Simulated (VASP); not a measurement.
Consider the following.

```xyz
1
Lattice="-1.5800 1.5800 1.5800 1.5800 -1.5800 1.5800 1.5800 1.5800 -1.5800" Properties=species:S:1:pos:R:3 pbc="T T T"
Mo     0.0000     0.0000     0.0000
```

Method: PBE GGA, VASP's PBE PAW potentials (set 64) (plane waves; VASP 6.6.1). Run with 480 eV cut-off, 16×16×16 Γ-centred mesh, first-order Methfessel-Paxton smearing of 0.10 eV, potentials Mo_sv.

Each row applies one change to this cell, which was relaxed at other settings and keeps the small stress of the first row; at a fixed cut-off the stress holds a Pulay part, so it need not integrate to ΔE exactly. Stress is in GPa, positive when the cell is compressed.

```csv
change,ΔE (meV/atom),σxx,σyy,σzz,"largest shear component, with its sign (GPa)",largest force (eV/Å)
none,0.0,0.50,0.50,0.50,0.00,0.000
biaxial strain of +4.0 % in the xz plane,84.5,-20.00,-9.77,-20.00,0.00,0.000
isotropic strain of -1.5 %,30.1,13.64,13.64,13.64,0.00,0.000
uniaxial strain of -1.5 % along y,6.6,2.84,8.30,2.84,0.00,0.000
uniaxial strain of -2.0 % along y,11.5,3.72,10.98,3.72,0.00,0.000
isotropic strain of -0.5 %,3.8,4.59,4.59,4.59,0.00,0.000
uniaxial strain of +4.0 % along z,32.6,-5.02,-5.02,-15.96,0.00,0.000
```

Failed runs are left out, and for metals the shear rows, which the mesh's noise covers.

The compound is Mo in the bcc structure.
